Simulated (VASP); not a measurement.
# VP2Rh (P-3m1) in VASP: single point with PBEsol

Aim: the single point of VP2Rh with PBEsol.

Everything below comes from runs of VASP 6.6.1. Logs are shortened: lines on timing, memory, paths and dates and some standing lists are left out, and cuts for length are marked.

## (1) The cell of the first run

Symmetry: P-3m1, No. 164, trigonal system. Conventional cell: a = 3.317 Å, b = 3.317 Å, c = 5.717 Å, α = 90.00°, β = 90.00°, γ = 120.00°. Rh (site symmetry -3m) has 6 P at 2.38 Å and 2 V at 2.86 Å within 3.1 Å. V (site symmetry -3m) has 6 P at 2.40 Å and 2 Rh at 2.86 Å and 6 V at 3.32 Å within 3.4 Å. P (site symmetry 3m) has 3 Rh at 2.38 Å and 3 V at 2.40 Å within 3.1 Å.

## (2) Single point, PBEsol, collinear spin, ferromagnetic start

INCAR

```
SYSTEM = VP2Rh
PREC = Accurate
ENCUT = 520
EDIFF = 1E-6
ISMEAR = -1
SIGMA = 0.05
LREAL = .FALSE.
LASPH = .TRUE.
NELM = 150
ALGO = Normal
ISIF = 2
LWAVE = .FALSE.
LCHARG = .FALSE.
ISPIN = 2
MAGMOM = 0.6 2 0 0
LORBIT = 11
LMAXMIX = 4
GGA = PS
NBANDS = 31
```

KPOINTS

```
Automatic mesh
0
G
  9 9 5
  0 0 0
```

POSCAR

```
VP2Rh
1.0
    3.3170779606      0.0000000000      0.0000000000
   -1.6585389803      2.8726737802      0.0000000000
    0.0000000000      0.0000000000      5.7168253702
Rh V P
1 1 2
Direct
    0.0000000000      0.0000000000      0.5000000000
    0.0000000000      0.0000000000      0.0000000000
    0.3333333333      0.6666666667      0.7475235131
    0.6666666667      0.3333333333      0.2524764869
```

Potentials or basis: VASP PAW PBE potentials, release 64 (Rh_pv, V_sv, P).

On the command line:

```sh
$ cat potpaw_PBE.64/Rh_pv/POTCAR potpaw_PBE.64/V_sv/POTCAR potpaw_PBE.64/P/POTCAR > POTCAR
$ mpirun -np 1 vasp_std > vasp.out
```

OUTCAR:

```text
SYSTEM = VP2Rh
   PREC = Accurate
   ENCUT = 520
   EDIFF = 1E-6
   ISMEAR = -1
   LREAL = .FALSE.
   LASPH = .TRUE.
   NELM = 150
   ISIF = 2
   ISPIN = 2
   LORBIT = 11
   GGA = PS

 ion  position               nearest neighbor table
   1  0.000  0.000  0.500-   3 2.38   4 2.38   3 2.38   4 2.38   4 2.38   3 2.38   2 2.86   2 2.86

   2  0.000  0.000  0.000-   3 2.40   4 2.40   3 2.40   4 2.40   4 2.40   3 2.40   1 2.86   1 2.86

   3  0.333  0.667  0.748-   1 2.38   1 2.38   1 2.38   2 2.40   2 2.40   2 2.40
   4  0.667  0.333  0.252-   1 2.38   1 2.38   1 2.38   2 2.40   2 2.40   2 2.40

  LATTYP: Found a hexagonal cell.
 ALAT       =     3.3170779606
 C/A-ratio  =     1.7234522185

  Lattice vectors:

 A1 = (   3.3170779606,   0.0000000000,   0.0000000000)
 A2 = (  -1.6585389803,   2.8726737802,   0.0000000000)
 A3 = (   0.0000000000,   0.0000000000,   5.7168253702)

Analysis of symmetry for initial positions (statically):
=====================================================================
 Subroutine PRICEL returns:
 Original cell was already a primitive cell.

 Routine SETGRP: Setting up the symmetry group for a
 hexagonal supercell.

 Subroutine GETGRP returns: Found 12 space group operations
 (whereof 12 operations were pure point group operations)
 out of a pool of 24 trial point group operations.

The static configuration has the point symmetry D_3d.

Analysis of symmetry for dynamics (positions and initial velocities):
=====================================================================
 Subroutine PRICEL returns:
 Original cell was already a primitive cell.

 Routine SETGRP: Setting up the symmetry group for a
 hexagonal supercell.

 Subroutine GETGRP returns: Found 12 space group operations
 (whereof 12 operations were pure point group operations)
 out of a pool of 24 trial point group operations.

The dynamic configuration has the point symmetry D_3d.

Analysis of structural, dynamic, and magnetic symmetry:
=====================================================================
 Subroutine PRICEL returns:
 Original cell was already a primitive cell.

 Routine SETGRP: Setting up the symmetry group for a
 hexagonal supercell.

 Subroutine GETGRP returns: Found 12 space group operations
 (whereof 12 operations were pure point group operations)
 out of a pool of 24 trial point group operations.

The overall configuration has the point symmetry D_3d.

 Subroutine INISYM returns: Found 12 space group operations
 (whereof 12 operations are pure point group operations),
 and found     1 'primitive' translations

----------------------------------------------------------------------------------------

                                     Primitive cell

  volume of cell :      54.4750

  direct lattice vectors                    reciprocal lattice vectors
     3.317077961  0.000000000  0.000000000     0.301470153  0.174053874  0.000000000
    -1.658538980  2.872673780  0.000000000     0.000000000  0.348107748  0.000000000
     0.000000000  0.000000000  5.716825370     0.000000000  0.000000000  0.174922258

  length of vectors
     3.317077961  3.317077961  5.716825370     0.348107748  0.348107748  0.174922258

  position of ions in fractional coordinates (direct lattice)
     0.000000000  0.000000000  0.500000000
     0.000000000  0.000000000  0.000000000
     0.333333333  0.666666667  0.747523513
     0.666666667  0.333333333  0.252476487

  ion indices of the primitive-cell ions
   primitive index   ion index
                 1           1
                 2           2
                 3           3
                 4           4

----------------------------------------------------------------------------------------

 KPOINTS: Automatic mesh

Automatic generation of k-mesh.
 Grid dimensions read from file:
 generate k-points for:    9    9    5

 Generating k-lattice:

  Cartesian coordinates                     Fractional coordinates (reciprocal lattice)
     0.033496684  0.019339319  0.000000000     0.111111111 -0.000000000  0.000000000
     0.000000000  0.038678639  0.000000000     0.000000000  0.111111111  0.000000000
     0.000000000  0.000000000  0.034984452     0.000000000  0.000000000  0.200000000

  Length of vectors
     0.038678639  0.038678639  0.034984452

  Shift w.r.t. Gamma in fractional coordinates (k-lattice)
     0.000000000  0.000000000  0.000000000

 Subroutine IBZKPT returns following result:
 ===========================================

 Found     50 irreducible k-points:

 Following reciprocal coordinates:
            Coordinates               Weight
  0.000000  0.000000  0.000000      1.000000
  0.111111  0.000000  0.000000      6.000000
  0.222222  0.000000  0.000000      6.000000
  0.333333  0.000000  0.000000      6.000000
  0.444444  0.000000  0.000000      6.000000
  0.111111  0.111111  0.000000      6.000000
[... 16 lines left out ...]
  0.222222  0.111111  0.200000     12.000000
 -0.111111  0.333333  0.200000     12.000000
 [... further k-points ...]
   k-points           NKPTS =     50   k-points in BZ     NKDIM =     50   number of bands    NBANDS=     31
   number of dos      NEDOS =    301   number of ions     NIONS =      4
   total plane-waves  NPLWV =  37632
   dimension x,y,z NGX =    28 NGY =   28 NGZ =   48
   dimension x,y,z NGXF=    56 NGYF=   56 NGZF=   96
   ions per type =               1   1   2
   NGX,Y,Z   is equivalent  to a cutoff of  14.03, 14.03, 13.96 a.u.
   NGXF,Y,Z  is equivalent  to a cutoff of  28.07, 28.07, 27.92 a.u.
 SYSTEM =  VP2Rh
   PREC   = accura    normal or accurate (medium, high low for compatibility)
   ISTART =      0    job   : 0-new  1-cont  2-samecut
   ICHARG =      2    charge: 1-file 2-atom 10-const
   ISPIN  =      2    spin polarized calculation?
   LNONCOLLINEAR =      F non collinear calculations
   LSORBIT =      F    spin-orbit coupling
   LASPH  =      T    aspherical Exc in radial PAW
   ENCUT  =  520.0 eV  38.22 Ry    6.18 a.u.   6.17  6.17 10.63*2*pi/ulx,y,z
   NELM   =    150;   NELMIN=  2; NELMDL= -5     # of ELM steps
   EDIFF  = 0.1E-05   stopping-criterion for ELM
   LREAL  =      F    real-space projection
   EDIFFG = 0.1E-04   stopping-criterion for IOM
   NSW    =      0    number of steps for IOM
   IBRION =     -1    ionic relax: 0-MD 1-quasi-New 2-CG
   NFREE  =      0    steps in history (QN), initial steepest desc. (CG)
   ISIF   =      2    stress and relaxation
   ISYM   =      2    0-nonsym 1-usesym 2-fastsym
   POTIM  = 0.5000    time-step for ionic-motion
   TEBEG  =    0.0;   TEEND  =   0.0 temperature during run
   PSTRESS=    0.0 pullay stress
   NELECT =      38.0000    total number of electrons
   NUPDOWN=      -1.0000    fix difference up-down
   EMIN   =  10.00;   EMAX   =-10.00  energy-range for DOS
   EFERMI =   0.00;   METHOD = LEGACY
   ISMEAR =    -1;   SIGMA  =   0.05  broadening in eV -4-tet -1-fermi 0-gaus
   EFERMI_NEDOS =   21; number of points for ismear=-14 and -15
   IALGO  =     38    algorithm
   IMIX   =      4    mixing-type and parameters
     AMIX     =   0.40;   BMIX     =  1.00
     AMIX_MAG =   1.60;   BMIX_MAG =  1.00
  volume/ion in A,a.u.               =      13.62        91.90
  Fermi-wavevector in a.u.,A,eV,Ry     =   1.451901  2.743695 28.681313  2.108017
  Thomas-Fermi vector in A             =   2.569345
   LORBIT       =     11    0 simple, 1 ext, 2 COOP (PROOUT), +10 PAW based schemes
   GGA     = PS    functional components
   LHFCALC =     F    Hartree Fock is set to
   AEXX    =    0.0000 exact exchange contribution
   IVDW    =     0    specifies the selected vdW correction
   LEPSILON=     F    determine dielectric tensor
   LRPA    =     F    only Hartree local field effects (RPA)
 spin polarized calculation
  energy-cutoff  :      520.00
  volume of cell :       54.47
 maximum number of plane-waves:      1485
 NGX is ok and might be reduce to    28
   NGX = 13   NGY = 13   NGZ = 21

 number of electron      37.9999995 magnetization       0.0003725

 number of electron      37.9999995 magnetization      -0.0002063

 Free energy of the ion-electron system (eV)
  ---------------------------------------------------
  ext. energy  EPLUGINS =         0.00000000
  ---------------------------------------------------
  free energy    TOTEN  =       -32.23291336 eV

  energy without entropy =      -32.21825738  energy(sigma->0) =      -32.22558537

 E-fermi :  10.5927     XC(G=0): -12.5818

 val. band max:       10.5848527723   @ k =   0.3333   0.0000   0.4000
 cond. band min:      10.5977475403   @ k =   0.3333   0.1111   0.0000
 fundamental gap:      0.0128947680
 Fermi energy:        10.5926583879

 spin component 1

 k-point     1 :       0.0000    0.0000    0.0000
  band No.  band energies     occupation
      1     -53.4232      1.00000
      2     -36.3481      1.00000
      3     -36.0716      1.00000
      4     -36.0716      1.00000
      5     -27.4256      1.00000
      6     -27.3810      1.00000
[... 23 lines left out ...]
     30      21.5879      0.00000
     31      22.8868      0.00000
[... 751 lines left out ...]
      1     -53.4173      1.00000
      2     -36.3412      1.00000
      3     -36.1132      1.00000
      4     -36.0849      1.00000
      5     -27.4418      1.00000
      6     -27.4157      1.00000
[... 23 lines left out ...]
     30      20.2474      0.00000
     31      21.3745      0.00000

 [... further k-points ...]

 spin component 2

 k-point     1 :       0.0000    0.0000    0.0000
  band No.  band energies     occupation
      1     -53.4233      1.00000
      2     -36.3481      1.00000
      3     -36.0717      1.00000
      4     -36.0717      1.00000
      5     -27.4256      1.00000
      6     -27.3810      1.00000
[... 23 lines left out ...]
     30      21.5878      0.00000
     31      22.8868      0.00000
[... 751 lines left out ...]
      1     -53.4174      1.00000
      2     -36.3412      1.00000
      3     -36.1132      1.00000
      4     -36.0850      1.00000
      5     -27.4418      1.00000
      6     -27.4157      1.00000
[... 23 lines left out ...]
     30      20.2474      0.00000
     31      21.3745      0.00000

 [... further k-points ...]
[... 5 lines left out ...]
  --------------------------------------------------------------------------------------
  -------------------------------------------------------------------------------------
  Total        0.0285058      0.0285058      0.0498285      0.0000000      0.0000000      0.0000000
  in kB        0.8383905      0.8383905      1.4655188      0.0000000      0.0000000      0.0000000
  external PRESSURE =       1.0474333 kB  Pullay stress =       0.0000000 kB

 VOLUME and BASIS-vectors are now :
 -----------------------------------------------------------------------------
  energy-cutoff  :      520.00
  volume of cell :       54.47
      direct lattice vectors                 reciprocal lattice vectors
     3.317077961  0.000000000  0.000000000     0.301470153  0.174053874  0.000000000
    -1.658538980  2.872673780  0.000000000     0.000000000  0.348107748  0.000000000
     0.000000000  0.000000000  5.716825370     0.000000000  0.000000000  0.174922258

 POSITION                                       TOTAL-FORCE (eV/Angst)
 -----------------------------------------------------------------------------------
      0.00000      0.00000      2.85841         0.000000     -0.000000      0.000000
      0.00000      0.00000      0.00000         0.000000     -0.000000      0.000000
     -0.00000      1.91512      4.27346         0.000000     -0.000000     -0.014222
      1.65854      0.95756      1.44336        -0.000000      0.000000      0.014222
 -----------------------------------------------------------------------------------
    total drift:                               -0.000000      0.000000      0.000000

  FREE ENERGIE OF THE ION-ELECTRON SYSTEM (eV)
  ---------------------------------------------------
  free  energy   TOTEN  =       -32.2329133619 eV

  energy  without entropy=      -32.2182573757  energy(sigma->0) =      -32.22558537

 total charge

# of ion       s       p       d       tot
------------------------------------------
    1        0.397   6.345   7.334  14.075
    2        2.235   6.223   3.227  11.685
    3        1.024   1.454   0.000   2.478
    4        1.024   1.454   0.000   2.478
--------------------------------------------------
tot          4.679  15.477  10.560  30.717

 magnetization (x)

# of ion       s       p       d       tot
------------------------------------------
    1        0.000   0.000  -0.000   0.000
    2       -0.000  -0.000  -0.000  -0.000
    3        0.000  -0.000   0.000  -0.000
    4        0.000  -0.000   0.000  -0.000
--------------------------------------------------
tot          0.000  -0.000  -0.000  -0.000
```

It took 3 min on 1 thread of AMD EPYC 7R43 (Zen 3), shared host; peak memory 0.26 GiB.

What came out:

| Quantity | Value |
| --- | --- |
| Free energy | -32.2329 eV |
| Pressure | 0.1 GPa |
| Largest force | 0.014 eV/Å |
| Band gap on the k mesh | zero (filled and empty bands overlap) |
| Net moment | 0.00 μB per cell |
| Valence electrons inside the program's atomic spheres | Rh 14.07; V 11.69; P 2.48 |

Forces in eV/Å, atoms in the order of the input:
```
Rh   0.000  0.000  0.000
V    0.000  0.000  0.000
P    0.000  0.000 -0.014
P    0.000  0.000  0.014
```

Caveat: the PAW data sets were made with another functional, which shifts forces and pressure a little.
